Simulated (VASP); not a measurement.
Calculation: PBE GGA, VASP's PBE PAW potentials (set 64) (plane waves; VASP).

Input for VASP

POSCAR:
```
Si2Ni
1.0
  4.2825180000   0.0000000000   0.0000000000
 -2.1412590000   3.7087690000   0.0000000000
  0.0000000000   0.0000000000   4.6369480000
Ni Si
1 2
Cart
  0.0000000000   0.0000000000   0.0000000000
 -0.0000021413   2.4725139029   2.3184740000
  2.1412611413   1.2362550971   2.3184740000
```

INCAR:
```
! general
SYSTEM   =  Si2Ni
PREC     =  Accurate
ENCUT    =  300
LREAL    =  .False.
LASPH    =  .True.

! electronic loop
EDIFF    =  1E-6
NELM     =  100
ALGO     =  Normal
LMAXMIX  =  4

! smearing
ISMEAR   =  0
SIGMA    =  0.272

! functional
GGA      =  PE

! spin
ISPIN    =  2
MAGMOM   =  2.0 0.0 0.0

! ions
IBRION   =  2
NSW      =  50
ISIF     =  3
EDIFFG   =  -0.01

! output
LWAVE    =  .False.
LCHARG   =  .False.
LORBIT   =  11
```

KPOINTS:
```
Automatic mesh
0
G
  5 5 4
0 0 0
```

POTCAR, in this order: Ni Si (PBE.64 set). Program: vasp_std.

At this cut-off the stress carries a Pulay error, which pulls relaxed volumes low. Energy and stress use the plane-wave basis of the starting cell.

Q: What does the run give for the energy per atom (σ→0), cell moment, volume per atom, band gap (on the k-mesh)?

A: 
| Item | Result |
|---|---|
| energy per atom (σ→0) | -5.232 eV/atom |
| cell moment | 0.00 μB |
| band gap (on the k-mesh) | none (metal, semimetal or under 0.01 eV) |
| volume per atom | 13.11 Å³/atom |

**OSZICAR**
```
...
       N       E                     dE             d eps       ncg     rms          rms(c)
DAV:   1    -0.157167326827E+02   -0.29566E-03   -0.27905E-03  1000   0.846E-01    0.167E-01
DAV:   2    -0.157180108420E+02   -0.12782E-02   -0.59565E-03   984   0.176E+00    0.372E-01
DAV:   3    -0.157164630492E+02    0.15478E-02   -0.32614E-03   996   0.132E+00    0.314E-02
DAV:   4    -0.157164520725E+02    0.10977E-04   -0.70854E-05   876   0.688E-02    0.975E-03
DAV:   5    -0.157164508913E+02    0.11812E-05   -0.27074E-06   802   0.293E-02    0.231E-03
DAV:   6    -0.157164507416E+02    0.14965E-06   -0.40523E-07   456   0.652E-03
  20 F= -.15716451E+02 E0= -.15695242E+02  d E =-.138711E-04  mag=    -0.0000
```

The structure was generated: Si2Ni was put into an ordered model structure, which need not be its known phase. This run relaxes it. Symmetry was kept, so distortions that lower it aren't found. The k-mesh is coarse (spacing up to 0.65 per Å, 2π included), so the numbers may not be converged in it. The run is one of a series of settings (EDIFFG = -0.01, IBRION = 2, ISIF = 3, NSW = 50 against the base run), some of them coarse on purpose.
